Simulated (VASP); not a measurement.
A convergence study with VASP on Tb (hcp): a few settings are varied, all else stays as given below, so the limit is that of these other settings. The cell's lengths are 1 % over those of the tabulated start and one atom is moved, so it is off equilibrium.

```yaml
crystal:
  lattice:
    - [1.81800, -3.14887, 0.00000]
    - [1.81800, 3.14887, 0.00000]
    - [0.00000, 0.00000, 5.74690]
  atoms:
    - { symbol: Tb, position: [0.33333, 0.66667, 0.25000] }
    - { symbol: Tb, position: [0.68333, 0.35000, 0.75000] }
```

These are PBE GGA, VASP's PBE PAW potentials (set 64) (plane waves; VASP) values and carry that method's errors. The last row used: LREAL = Auto, 600 eV cut-off, 10×10×5 Γ-centred mesh, first-order Methfessel-Paxton smearing of 0.10 eV, potentials Tb_3.

The 4f electrons are frozen in the core of the lanthanide potential, so the 4f levels and their magnetism are missing.

| setting | E (eV/atom) | pressure (GPa) | plane waves |
|---|---|---|---|
| ENCUT = 300, LREAL = .FALSE., PREC = Normal | -4.5544 | -0.85 | 787 |
| ENCUT = 400, LREAL = .FALSE., PREC = Normal | -4.5551 | -0.83 | 1209 |
| ENCUT = 500, LREAL = .FALSE., PREC = Normal | -4.5554 | -0.82 | 1701 |
| ENCUT = 600, LREAL = .FALSE., PREC = Normal | -4.5555 | -0.81 | 2243 |
| ENCUT = 300, LREAL = .FALSE., PREC = Accurate | -4.5544 | -0.85 | 787 |
| ENCUT = 400, LREAL = .FALSE., PREC = Accurate | -4.5551 | -0.83 | 1209 |
| ENCUT = 500, LREAL = .FALSE., PREC = Accurate | -4.5554 | -0.82 | 1701 |
| ENCUT = 600, LREAL = .FALSE., PREC = Accurate | -4.5555 | -0.81 | 2243 |
| ENCUT = 300, LREAL = Auto, PREC = Normal | -4.5546 | -0.85 | 787 |
| ENCUT = 400, LREAL = Auto, PREC = Normal | -4.5553 | -0.83 | 1209 |
| ENCUT = 500, LREAL = Auto, PREC = Normal | -4.5555 | -0.82 | 1701 |
| ENCUT = 600, LREAL = Auto, PREC = Normal | -4.5557 | -0.82 | 2243 |
| ENCUT = 300, LREAL = Auto, PREC = Accurate | -4.5546 | -0.85 | 787 |
| ENCUT = 400, LREAL = Auto, PREC = Accurate | -4.5554 | -0.83 | 1209 |
| ENCUT = 500, LREAL = Auto, PREC = Accurate | -4.5555 | -0.82 | 1701 |
| ENCUT = 600, LREAL = Auto, PREC = Accurate | -4.5557 | -0.82 | 2243 |

Left out are rungs that failed or repeat a setting and relaxations that didn't move; long series are thinned to 24 rows.

The crystal is elemental Tb, a metal, in the hcp structure. The cell was not relaxed at this level, it is distorted from the ideal structure.
